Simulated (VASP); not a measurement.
Calculation: r2SCAN meta-GGA, VASP's PBE PAW potentials (set 64) (plane waves; VASP).

A VASP calculation is set up with these files.

File KPOINTS:
```
Regular mesh
0
G
 7 7 2
0 0 0
```

**POSCAR**
```
MoSe2
1
    1.6592526694    -2.8739103580     0.0000000000
    1.6592526694     2.8739103580    -0.0000000000
    0.0000000000     0.0000000000    13.4876942324
Mo Se
2 4
Direct
  0.3333330000   0.6666670000   0.2500000000
  0.6666670000   0.3333330000   0.7500000000
  0.3333330000   0.6666670000   0.8727415088
  0.6666670000   0.3333330000   0.3727415088
  0.6666670000   0.3333330000   0.1272584912
  0.3333330000   0.6666670000   0.6272584912
```

### INCAR
```
# general
SYSTEM =MoSe2
PREC   =Accurate
ENCUT  =400   # plane-wave cut-off (eV)
LREAL  =.FALSE.
LASPH  =.TRUE.

# electronic loop
EDIFF  =1E-6   # SCF stop (eV)
NELM   =100   # most electronic steps
ALGO   =Normal
LMAXMIX=4
LMIXTAU=.TRUE.

# smearing
ISMEAR =0   # Gaussian
SIGMA  =0.05   # width (eV)

# functional
METAGGA=R2SCAN

# ions
IBRION =2   # conjugate gradients
NSW    =60   # most ionic steps
ISIF   =3   # ions, shape and volume
EDIFFG =-0.02   # ionic stop

# output
LWAVE  =.FALSE.
LCHARG =.FALSE.
```

POTCAR, in this order: Mo_sv Se (PBE.64 set). Program: vasp_std.

The run wrote:

**OSZICAR**
```
       N       E                     dE             d eps       ncg     rms          rms(c)
DAV:   1     0.283783963115E+03    0.28378E+03   -0.26267E+04  1160   0.130E+03
DAV:   2    -0.110660411587E+03   -0.39444E+03   -0.38466E+03  1283   0.345E+02
DAV:   3    -0.130936403529E+03   -0.20276E+02   -0.20129E+02  1222   0.675E+01
DAV:   4    -0.131461170178E+03   -0.52477E+00   -0.52297E+00  1283   0.102E+01
DAV:   5    -0.131471905012E+03   -0.10735E-01   -0.10731E-01  1242   0.133E+00    0.288E+01
DAV:   6    -0.122903899089E+03    0.85680E+01   -0.20067E+01  1137   0.292E+01    0.732E+00
DAV:   7    -0.118808496809E+03    0.40954E+01   -0.82086E+00  1076   0.134E+01    0.524E+00
DAV:   8    -0.116768513903E+03    0.20400E+01   -0.18347E+00  1279   0.747E+00    0.192E+00
DAV:   9    -0.115815576199E+03    0.95294E+00   -0.21034E-01  1149   0.314E+00    0.108E+00
DAV:  10    -0.114728820914E+03    0.10868E+01   -0.18318E-01  1265   0.328E+00    0.290E-01
DAV:  11    -0.113947908678E+03    0.78091E+00   -0.93067E-02  1111   0.186E+00    0.183E-01
DAV:  12    -0.113846595317E+03    0.10131E+00   -0.43693E-02  1125   0.145E+00    0.155E-01
DAV:  13    -0.113649337222E+03    0.19726E+00   -0.47478E-02  1013   0.142E+00    0.148E-01
DAV:  14    -0.113805039692E+03   -0.15570E+00   -0.17252E-01   992   0.248E+00    0.150E-01
DAV:  15    -0.113887325496E+03   -0.82286E-01   -0.36552E-02  1111   0.137E+00    0.114E-01
DAV:  16    -0.113868965829E+03    0.18360E-01   -0.15559E-02  1134   0.768E-01    0.124E-01
DAV:  17    -0.113885140277E+03   -0.16174E-01   -0.60851E-03  1090   0.462E-01    0.786E-02
DAV:  18    -0.113889424910E+03   -0.42846E-02   -0.56858E-03  1074   0.501E-01    0.487E-02
DAV:  19    -0.113889853513E+03   -0.42860E-03   -0.41098E-04  1291   0.123E-01    0.480E-02
DAV:  20    -0.113889424053E+03    0.42946E-03   -0.25219E-04  1133   0.915E-02    0.273E-02
DAV:  21    -0.113889508219E+03   -0.84165E-04   -0.12757E-04  1111   0.765E-02    0.276E-02
DAV:  22    -0.113889811713E+03   -0.30349E-03   -0.97745E-05   962   0.769E-02    0.211E-02
DAV:  23    -0.113889922470E+03   -0.11076E-03   -0.98216E-05  1193   0.525E-02    0.740E-03
DAV:  24    -0.113889946609E+03   -0.24139E-04   -0.36898E-05  1017   0.398E-02    0.787E-03
DAV:  25    -0.113889928472E+03    0.18137E-04   -0.20525E-05  1233   0.332E-02    0.354E-03
DAV:  26    -0.113889941013E+03   -0.12541E-04   -0.19597E-05  1111   0.329E-02    0.250E-03
DAV:  27    -0.113889947381E+03   -0.63681E-05   -0.48166E-06  1039   0.143E-02    0.184E-03
DAV:  28    -0.113889949376E+03   -0.19952E-05   -0.17796E-06   804   0.909E-03    0.138E-03
DAV:  29    -0.113889949301E+03    0.74978E-07   -0.13735E-07   608   0.226E-03
   1 F= -.11388995E+03 E0= -.11388995E+03  d E =-.113890E+03
```

File OUTCAR:
```
------------------------ aborting loop because EDIFF is reached ----------------------------------------
  FORCE on cell =-STRESS in cart. coord.  units (eV):
  Direction    XX          YY          ZZ          XY          YZ          ZX
  --------------------------------------------------------------------------------------
  Total        0.0592201      0.0592201      0.0572114      0.0000000      0.0000000      0.0000000
  in kB        0.7376088      0.7376090      0.7125898      0.0000000      0.0000000      0.0000000
  external PRESSURE =       0.7292692 kB  Pullay stress =       0.0000000 kB
  volume of cell :      128.63
      direct lattice vectors                 reciprocal lattice vectors
     1.659252669 -2.873910358  0.000000000     0.301340483 -0.173978983  0.000000000
     1.659252669  2.873910358  0.000000000     0.301340483  0.173978983  0.000000000
     0.000000000  0.000000000 13.487694232     0.000000000  0.000000000  0.074141657
 POSITION                                       TOTAL-FORCE (eV/Angst)
 -----------------------------------------------------------------------------------
      1.65925      0.95797      3.37192         0.000000      0.000000      0.000000
      1.65925     -0.95797     10.11577        -0.000000     -0.000000      0.000000
      1.65925      0.95797     11.77127        -0.000000     -0.000000      0.006361
      1.65925     -0.95797      5.02742         0.000000     -0.000000      0.006361
      1.65925     -0.95797      1.71642        -0.000000      0.000000     -0.006361
      1.65925      0.95797      8.46027        -0.000000      0.000000     -0.006361
 -----------------------------------------------------------------------------------
    total drift:                                0.000000      0.001564     -0.000029
  FREE ENERGIE OF THE ION-ELECTRON SYSTEM (eV)
  ---------------------------------------------------
  free  energy   TOTEN  =      -113.8899493013 eV

  energy  without entropy=     -113.8899493013  energy(sigma->0) =     -113.88994930

 reached required accuracy - stopping structural energy minimisation
```
(Selected blocks of OUTCAR.)

File OUTCAR:
```
 val. band max:        5.5149045320   @ k =   0.0000   0.0000   0.0000

 cond. band min:       6.7981154297   @ k =   0.1429   0.1429   0.0000


 Fermi energy:         5.7349470602

 k-point     1 :       0.0000    0.0000    0.0000
  band No.  band energies     occupation
      1     -57.5881      2.00000
      2     -57.5881      2.00000
      3     -31.0061      2.00000
      4     -31.0058      2.00000
      5     -30.8488      2.00000
      6     -30.8488      2.00000
      7     -30.8486      2.00000
      8     -30.8486      2.00000
      9      -9.7049      2.00000
     10      -9.5430      2.00000
     11      -8.6483      2.00000
     12      -8.3964      2.00000
     13      -0.8509      2.00000
     14      -0.0498      2.00000
     15       2.4376      2.00000
     16       2.8621      2.00000
     17       2.8621      2.00000
     18       2.8714      2.00000
     19       2.8714      2.00000
     20       3.8824      2.00000
     21       3.8825      2.00000
     22       3.9087      2.00000
     23       3.9088      2.00000
     24       4.3868      2.00000
     25       4.6422      2.00000
     26       5.5149      2.00000
     27       8.1515      0.00000
     28       8.1516      0.00000
     29       8.1888      0.00000
     30       8.1888      0.00000
     31       8.3640      0.00000

 k-point     2 :       0.1429    0.0000    0.0000
  band No.  band energies     occupation
      1     -57.5835      2.00000
      2     -57.5835      2.00000
      3     -30.9953      2.00000
      4     -30.9951      2.00000
      5     -30.8986      2.00000
      6     -30.8986      2.00000
      7     -30.8600      2.00000
      8     -30.8600      2.00000
      9      -9.4240      2.00000
     10      -9.2663      2.00000
     11      -8.4922      2.00000
     12      -8.2597      2.00000
     13      -0.5179      2.00000
     14       0.2722      2.00000
     15       2.0252      2.00000
     16       2.1963      2.00000
     17       2.2285      2.00000
...
```

The compound is MoSe2 in the 2H layered structure. It was relaxed first, which changed the volume by +6 %. The start is the result of an earlier pass.
